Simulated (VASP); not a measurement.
The cell holds one CdO (rock salt) (100) slab, with vacuum along c, ions free to move until forces fall under 0.03 eV/Å, no reconstruction beyond this cell, dipole correction on.

Here is the system:

```yaml
crystal:
  lattice:
    - [3.38181, 0.00000, 0.00000]
    - [0.00000, 3.38181, 0.00000]
    - [0.00000, 0.00000, 24.82885]
  atoms:
    - { symbol: Cd, position: [0.00000, 0.50000, 0.35586] }
    - { symbol: Cd, position: [0.50000, 0.00000, 0.45154] }
    - { symbol: Cd, position: [0.00000, 0.50000, 0.54846] }
    - { symbol: Cd, position: [0.50000, 0.00000, 0.64414] }
    - { symbol: O, position: [0.00000, 0.50000, 0.45184] }
    - { symbol: O, position: [0.50000, 0.00000, 0.35543] }
    - { symbol: O, position: [0.00000, 0.50000, 0.64457] }
    - { symbol: O, position: [0.50000, 0.00000, 0.54816] }
```

The numbers are results of PBE GGA, VASP's PBE PAW potentials (set 64) (plane waves; VASP 6.6.1), not measurements. Run with 450 eV cut-off, 6×6×1 Γ-centred mesh, Gaussian smearing of 0.050 eV, potentials Cd O.

Slab and bulk use different k-meshes, so the surface energy is good to a few per cent at best.

- surface energy: 0.55 J/m²
- work function: 4.97 eV
- band gap (on the k-mesh): none (metal, semimetal or under 0.01 eV)

The cell is a thin slab with vacuum, built from CdO (rock salt): (100) face.
